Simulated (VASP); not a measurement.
Consider the following.

```yaml
crystal:
  lattice:
    - [4.00239, 0.00000, 0.00000]
    - [-2.00120, 3.46617, 0.00000]
    - [0.00000, 0.00000, 6.57780]
  atoms:
    - { symbol: Al, position: [0.33333, 0.66667, 0.00068] }
    - { symbol: Al, position: [0.66667, 0.33333, 0.50068] }
    - { symbol: As, position: [0.33333, 0.66667, 0.37532] }
    - { symbol: As, position: [0.66667, 0.33333, 0.87532] }
```

Calculation: G0W0 on PBE orbitals, VASP's PBE PAW potentials (set 64) (plane waves; VASP 6.6.1). Run with PREC = Normal, 350 eV cut-off, 4×4×2 Γ-centred mesh, Gaussian smearing of 0.010 eV, potentials Al_GW As_GW.

The mesh is coarse and the basis finite, so the quasiparticle values are not converged.

NBANDS = 176, ENCUTGW = 170 eV, NOMEGA = 64. The PBE levels (eV) that the step starts from are:

```csv
state,KS energy,filling
"k1 (0.00, 0.00, 0.00), band 5",2.52,2
"k1 (0.00, 0.00, 0.00), band 6",3.37,2
"k1 (0.00, 0.00, 0.00), band 7",3.50,2
"k1 (0.00, 0.00, 0.00), band 8",3.50,2
"k1 (0.00, 0.00, 0.00), band 9",5.26,0
"k1 (0.00, 0.00, 0.00), band 10",5.51,0
"k1 (0.00, 0.00, 0.00), band 11",7.45,0
"k1 (0.00, 0.00, 0.00), band 12",7.45,0
"k3 (0.50, 0.00, 0.00), band 5",-0.06,2
"k3 (0.50, 0.00, 0.00), band 6",1.24,2
"k3 (0.50, 0.00, 0.00), band 7",1.42,2
"k3 (0.50, 0.00, 0.00), band 8",2.58,2
"k3 (0.50, 0.00, 0.00), band 9",5.23,0
"k3 (0.50, 0.00, 0.00), band 10",6.52,0
"k3 (0.50, 0.00, 0.00), band 11",7.29,0
"k3 (0.50, 0.00, 0.00), band 12",8.07,0
"k6 (0.25, 0.00, 0.50), band 5",1.48,2
"k6 (0.25, 0.00, 0.50), band 6",1.48,2
"k6 (0.25, 0.00, 0.50), band 7",2.28,2
"k6 (0.25, 0.00, 0.50), band 8",2.28,2
"k6 (0.25, 0.00, 0.50), band 9",6.19,0
"k6 (0.25, 0.00, 0.50), band 10",6.19,0
"k6 (0.25, 0.00, 0.50), band 11",7.99,0
"k6 (0.25, 0.00, 0.50), band 12",7.99,0
```

**Question.** Give the quasiparticle energies and renormalisation factors Z.

**Answer.** 
```tsv
state	QP energy (eV)	Z
k1 (0.00, 0.00, 0.00), band 5	1.96	0.75
k1 (0.00, 0.00, 0.00), band 6	2.90	0.76
k1 (0.00, 0.00, 0.00), band 7	3.01	0.76
k1 (0.00, 0.00, 0.00), band 8	3.01	0.76
k1 (0.00, 0.00, 0.00), band 9	5.54	0.77
k1 (0.00, 0.00, 0.00), band 10	5.98	0.77
k1 (0.00, 0.00, 0.00), band 11	7.65	0.75
k1 (0.00, 0.00, 0.00), band 12	7.65	0.75
k3 (0.50, 0.00, 0.00), band 5	-0.67	0.72
k3 (0.50, 0.00, 0.00), band 6	0.63	0.74
k3 (0.50, 0.00, 0.00), band 7	0.86	0.74
k3 (0.50, 0.00, 0.00), band 8	2.03	0.75
k3 (0.50, 0.00, 0.00), band 9	5.32	0.77
k3 (0.50, 0.00, 0.00), band 10	6.74	0.77
k3 (0.50, 0.00, 0.00), band 11	7.43	0.76
k3 (0.50, 0.00, 0.00), band 12	8.25	0.75
k6 (0.25, 0.00, 0.50), band 5	0.91	0.74
k6 (0.25, 0.00, 0.50), band 6	0.91	0.74
k6 (0.25, 0.00, 0.50), band 7	1.72	0.75
k6 (0.25, 0.00, 0.50), band 8	1.72	0.75
k6 (0.25, 0.00, 0.50), band 9	6.36	0.77
k6 (0.25, 0.00, 0.50), band 10	6.36	0.77
k6 (0.25, 0.00, 0.50), band 11	8.22	0.75
k6 (0.25, 0.00, 0.50), band 12	8.22	0.75
```
On the mesh the gap opens from 1.73 to 2.31 eV.

The structure comes from a computed database's AlAs entry (P6_3mc); how it stands against other phases isn't given here. The cell was not relaxed at this level. The k-mesh is coarse (spacing up to 0.48 per Å, 2π included), so the numbers may not be converged in it.
